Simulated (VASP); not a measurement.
**MgTe (relaxed from the NiAs type structure, space group P6_3/mmc): computed properties**

All values below come from PBEsol GGA, VASP's PBE PAW potentials (set 64) (plane waves; VASP).

For MgTe, the space group is P6_3/mmc (194) and the cell is a = 4.1817 Å, b = 4.1817 Å, c = 6.8113 Å, α = 90.00°, β = 90.00°, γ = 120.00°. The volume per atom is 25.79 Å^3/atom, the band gap (over mesh and band path) comes out as 0.82 eV and the smallest direct gap (over mesh and band path) is 1.94 eV. The band-edge character comes out as indirect, Γ to K and the density comes out as 4.89 g/cm³.

```cif
data_Mg2Te2
_chemical_formula_sum 'Mg2 Te2'
_space_group_name_H-M_alt 'P63/mmc'
_space_group_IT_number 194
_space_group_name_Hall '-P 6c 2c'
_cell_length_a 4.18172
_cell_length_b 4.18172
_cell_length_c 6.81131
_cell_angle_alpha 90.000
_cell_angle_beta 90.000
_cell_angle_gamma 120.000
loop_
_atom_site_label
_atom_site_type_symbol
_atom_site_symmetry_multiplicity
_atom_site_Wyckoff_symbol
_atom_site_fract_x
_atom_site_fract_y
_atom_site_fract_z
_atom_site_occupancy
Mg1 Mg 2 a 0.00000 0.00000 0.00000 1
Te1 Te 2 c 0.33333 0.66667 0.25000 1
```

Unless said otherwise, spin-orbit coupling is left out, though it shifts the bands of the heavy elements here.

The structure was generated: MgTe was put into the NiAs type type (P6_3/mmc), which need not be its known phase. It was relaxed first. Symmetry was kept, so distortions that lower it aren't found.
